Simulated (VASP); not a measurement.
Level of theory: optB88-vdW, VASP's PBE PAW potentials (set 64) (plane waves; VASP).

A VASP calculation is set up with these files.

**KPOINTS**
```
Automatic mesh
0
Gamma
6 6 3
0 0 0
```

INCAR:
```
EDIFF  =  1E-6
LWAVE  =  .FALSE.
ISIF  =  3
ENCUT  =  480
NSW  =  60   # most ionic steps
LREAL  =  .FALSE.   # projection in real space or not
SYSTEM  =  CdI2
PREC  =  Accurate
GGA  =  BO
PARAM2  =  0.22
AGGAC  =  0.0
LASPH  =  .TRUE.
LCHARG  =  .FALSE.
EDIFFG  =  -0.02   # ionic stop
LMAXMIX  =  4
IBRION  =  2   # conjugate gradients
PARAM1  =  0.1833333333
NELM  =  100   # most electronic steps
ISMEAR  =  0   # Gaussian
ALGO  =  Normal   # blocked Davidson
SIGMA  =  0.05   # width (eV)
LUSE_VDW  =  .TRUE.
```

### POSCAR
```
CdI2
1
    4.2414393171    -0.0000000000     0.0000000000
   -2.1207196586     3.6731944855    -0.0000000000
    0.0000000000     0.0000000000     6.8573903936
Cd I
1 2
Direct
  0.0000000000   0.0000000000   0.0000000000
  0.3333330000   0.6666670000   0.2485828605
  0.6666670000   0.3333330000   0.7514171395
```

POTCAR, in this order: Cd I (PBE.64 set). Program: vasp_std.

Energy and stress use the plane-wave basis of the starting cell.

### Question
Predict the energy per atom (σ→0), volume per atom.

### Answer

The energy per atom (σ→0) comes out as 0.532 eV/atom and the volume per atom is 36.88 Å³/atom.

**OSZICAR**
```
...
   5 F= 0.15953456E+01 E0= 0.15953456E+01  d E =-.104146E-03
       N       E                     dE             d eps       ncg     rms          rms(c)
DAV:   1     0.159414671664E+01   -0.11989E-02   -0.68072E-02   578   0.197E+00    0.252E-01
DAV:   2     0.159490318161E+01    0.75646E-03   -0.37389E-03   599   0.639E-01    0.790E-02
DAV:   3     0.159505382048E+01    0.15064E-03   -0.30665E-04   676   0.141E-01    0.593E-02
DAV:   4     0.159508922954E+01    0.35409E-04   -0.75967E-05   643   0.545E-02    0.195E-02
DAV:   5     0.159508988276E+01    0.65322E-06   -0.59406E-06   668   0.208E-02
   6 F= 0.15950899E+01 E0= 0.15950899E+01  d E =-.359835E-03
```

The compound is CdI2 in the 1T layered structure. This run relaxes it. Symmetry was kept, so distortions that lower it aren't found. The start is the result of an earlier pass.
